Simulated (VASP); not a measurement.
These are PBE GGA, VASP's PBE PAW potentials (set 64) (plane waves; VASP) values and carry that method's errors.

VASP input:

KPOINTS:
```
Automatic mesh
0
Gamma
6 4 1
0 0 0
```

File POSCAR:
```
HfO2(110) slab
1
    3.5867219486     0.0000000000     0.0000000000
    0.0000000000     5.0723914574     0.0000000000
    0.0000000000     0.0000000000    25.7377006752
Hf O
6 12
Direct
  0.0000000000   0.0000000000   0.3346265957
  0.5000000000   0.5000000000   0.3857732731
  0.0000000000   0.0000000000   0.4706897390
  0.5000000000   0.5000000000   0.5293102610
  0.0000000000   0.0000000000   0.6142267269
  0.5000000000   0.5000000000   0.6653734043
  0.5000000000   0.2397486305   0.3234237958
  0.0000000000   0.2536275967   0.3948221395
  0.0000000000   0.7463724033   0.3948221395
  0.5000000000   0.7602513695   0.3234237958
  0.5000000000   0.2480273414   0.4647066756
  0.0000000000   0.2519726586   0.5352933244
  0.0000000000   0.7480273414   0.5352933244
  0.5000000000   0.7519726586   0.4647066756
  0.5000000000   0.2463724033   0.6051778605
  0.0000000000   0.2602513695   0.6765762042
  0.0000000000   0.7397486305   0.6765762042
  0.5000000000   0.7536275967   0.6051778605
```

INCAR:
```
! general
SYSTEM =HfO2(110) slab
PREC   =Normal
ENCUT  =450
LREAL  =Auto
LASPH  =.TRUE.

! electronic loop
EDIFF  =1E-6
NELM   =100
NELMIN =4
ALGO   =Normal
LMAXMIX=6

! smearing
ISMEAR =0
SIGMA  =0.05

! functional
GGA    =PE

! output
LWAVE  =.FALSE.
LCHARG =.FALSE.
LORBIT =11
LVHAR  =.TRUE.

! other
LDIPOL =.TRUE.
IDIPOL =3
DIPOL  =0.5 0.5 0.5
```

POTCAR, in this order: Hf_pv O (PBE.64 set). Program: vasp_std. Read from the step before: WAVECAR.

What VASP printed:

**OSZICAR**
```
       N       E                     dE             d eps       ncg     rms          rms(c)
DAV:   1    -0.178654783248E+03   -0.17865E+03   -0.23398E-05  2380   0.296E-02    0.119E-02
DAV:   2    -0.178654780854E+03    0.23935E-05   -0.90622E-06  2228   0.173E-02    0.615E-03
DAV:   3    -0.178654780623E+03    0.23155E-06   -0.11602E-06  1513   0.583E-03    0.407E-03
DAV:   4    -0.178654780438E+03    0.18474E-06   -0.74518E-07  1357   0.533E-03
   1 F= -.17865478E+03 E0= -.17865478E+03  d E =-.659839E-15
```

OUTCAR:
```
------------------------ aborting loop because EDIFF is reached ----------------------------------------
  FORCE on cell =-STRESS in cart. coord.  units (eV):
  Direction    XX          YY          ZZ          XY          YZ          ZX
  --------------------------------------------------------------------------------------
  Total      -15.2569665      5.3387644     -1.7774992      0.0000000      0.0000000      0.0000000
  in kB      -52.2033719     18.2671636     -6.0819070      0.0000000      0.0000000      0.0000000
  external PRESSURE =     -13.3393717 kB  Pullay stress =       0.0000000 kB
  volume of cell :      468.25
      direct lattice vectors                 reciprocal lattice vectors
     3.586721949  0.000000000  0.000000000     0.278806112  0.000000000  0.000000000
     0.000000000  5.072391457  0.000000000     0.000000000  0.197145668  0.000000000
     0.000000000  0.000000000 25.737700675     0.000000000  0.000000000  0.038853510
 POSITION                                       TOTAL-FORCE (eV/Angst)
 -----------------------------------------------------------------------------------
      0.00000      0.00000      8.61252        -0.000000      0.000000      0.005927
      1.79336      2.53620      9.92892        -0.000000      0.000000     -0.008131
      0.00000      0.00000     12.11447        -0.000000      0.000000     -0.007025
      1.79336      2.53620     13.62323        -0.000000      0.000000      0.007025
      0.00000      0.00000     15.80878        -0.000000      0.000000      0.008131
      1.79336      2.53620     17.12518        -0.000000      0.000000     -0.005927
      1.79336      1.21610      8.32418        -0.000000      0.003794      0.000190
      0.00000      1.28650     10.16181        -0.000000      0.000384     -0.004658
      0.00000      3.78589     10.16181        -0.000000     -0.000384     -0.004658
      1.79336      3.85629      8.32418         0.000000     -0.003794      0.000190
      1.79336      1.25809     11.96048        -0.000000      0.001383     -0.001157
      0.00000      1.27810     13.77722        -0.000000     -0.001383      0.001157
      0.00000      3.79429     13.77722        -0.000000      0.001383      0.001157
      1.79336      3.81430     11.96048         0.000000     -0.001383     -0.001157
      1.79336      1.24970     15.57589        -0.000000     -0.000384      0.004658
      0.00000      1.32010     17.41352         0.000000     -0.003794     -0.000190
      0.00000      3.75229     17.41352        -0.000000      0.003794     -0.000190
      1.79336      3.82269     15.57589        -0.000000      0.000384      0.004658
 -----------------------------------------------------------------------------------
    total drift:                                0.000000      0.000000     -0.000000
  FREE ENERGIE OF THE ION-ELECTRON SYSTEM (eV)
  ---------------------------------------------------
  free  energy   TOTEN  =      -178.6547804379 eV

  energy  without entropy=     -178.6547804379  energy(sigma->0) =     -178.65478044

 total charge

# of ion       s       p       d       tot
------------------------------------------
    1        0.317   6.542   1.515   8.375
    2        0.296   6.556   1.412   8.264
    3        0.296   6.566   1.395   8.257
    4        0.296   6.566   1.395   8.257
    5        0.296   6.556   1.412   8.264
    6        0.317   6.542   1.515   8.375
    7        1.571   3.495   0.000   5.066
    8        1.575   3.560   0.000   5.135
    9        1.575   3.560   0.000   5.135
   10        1.571   3.495   0.000   5.066
   11        1.572   3.544   0.000   5.116
   12        1.572   3.544   0.000   5.116
   13        1.572   3.544   0.000   5.116
   14        1.572   3.544   0.000   5.116
   15        1.575   3.560   0.000   5.135
   16        1.571   3.495   0.000   5.066
   17        1.571   3.495   0.000   5.066
   18        1.575   3.560   0.000   5.135
--------------------------------------------------
tot         20.691  81.726   8.645 111.061
```
(Selected blocks of OUTCAR.)

At this cut-off the stress carries a Pulay error, which pulls relaxed volumes low.

The cell is a thin slab with vacuum, built from HfO2 (fluorite, the high-temperature cubic form, which is unstable at 0 K; the monoclinic form is the stable one): (110) face.
